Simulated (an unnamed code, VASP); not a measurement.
**BaZn3: VASP beside the unnamed code**

File INCAR:

```
SYSTEM = BaZn3
PREC = Accurate
ENCUT = 600
EDIFF = 1E-7
ISMEAR = 0
SIGMA = 0.1
LREAL = .False.
LASPH = .True.
NELM = 60
ALGO = Normal
ISIF = 3
LWAVE = .False.
LCHARG = .False.
GGA = PE
IBRION = 2
NSW = 90
EDIFFG = -0.04
```

File KPOINTS:

```
Automatic mesh
0
Gamma
  4 4 4
  0 0 0
```

File POSCAR:

```
BaZn3
1.0
    4.2739636355      0.0000000000      0.0000000000
    0.0000000000      4.2739636355      0.0000000000
    0.0000000000      0.0000000000      4.2739636355
Ba Zn
1 3
Direct
    0.0000000000      0.0000000000      0.0000000000
    0.0000000000      0.5000000000      0.5000000000
    0.5000000000      0.0000000000      0.5000000000
    0.5000000000      0.5000000000      0.0000000000
```

Input for the unnamed code:

```yaml
crystal:
  lattice:
    - [4.2739636355, 0.0, 0.0]
    - [0.0, 4.2739636355, 0.0]
    - [0.0, 0.0, 4.2739636355]
  atoms:
    - { symbol: Ba, position: [0.0, 0.0, 0.0] }
    - { symbol: Zn, position: [0.0, 0.5, 0.5] }
    - { symbol: Zn, position: [0.5, 0.0, 0.5] }
    - { symbol: Zn, position: [0.5, 0.5, 0.0] }
basis:
  ecutwfc: 420
kpoints:
  mp_grid: { grid: [4, 4, 4] }
hamiltonian:
  xc: pbe
scf:
  occupations: { method: gaussian, width: 0.1 }
  lower_state_search: "off"
output:
  forces: true
  stress: true
  eigenvalues: true
relax:
  adjacent_minimum: "off"
  f_tol: 0.04
  max_steps: 70
  cell: { stress_tol: 0.4 }
```

Alike in both runs: task relaxation of cell and atoms; functional PBE; k mesh 4 × 4 × 4; occupations gaussian, width 0.1 eV; no spin polarisation.

|  | VASP | unnamed code |
| --- | --- | --- |
| version | VASP 6.6.1 | unnamed code |
| potentials or method | VASP PAW PBE potentials, release 64 (Ba_sv, Zn) | scalar-relativistic, plane waves, PAW |
| plane-wave cutoff (eV) | 600 | 420 |
| valence electrons in the cell | 46 | 46 |

```tsv
	VASP	unnamed code	unnamed code less VASP
gap on the k mesh at the Fermi level, each at its own relaxed structure (eV)	none	none	-
relaxed volume (Å³/atom)	27.84	27.41	-0.435
relaxed cell length with the largest relative difference (Å)	4.811	4.786	-0.0252
energy change over the relaxation (meV/atom)	-324	-303	+20.9
```

A gap of «none» marks a metal or a gap that the smearing closes.

Caveats: the k mesh is coarse (spacing up to 0.37 Å⁻¹), so the values aren't converged; the volume moved by over 15 % (VASP). The runs have no spin-orbit coupling, so splittings on Ba are missing.

Cost of the runs:

|  | VASP | unnamed code |
| --- | --- | --- |
| wall time | not given | 16 s |
| run on | 1 core | 1 thread |
| processor | Intel Xeon 6975P-C (Granite Rapids) | Arm Neoverse V1 |
| launch command | `mpirun -np 1 vasp_std > vasp.out` | `dft run input.yaml --threads 1 --pin off --max-ram 2560MiB --backend cpu --events-out ev --progress --plain --runs-dir out` |

Each run was timed once on a host shared with other jobs, which can slow it. The unnamed code's time covers its whole relaxation, of 7 steps. The unnamed code was a development build. These times show the scale of the cost.
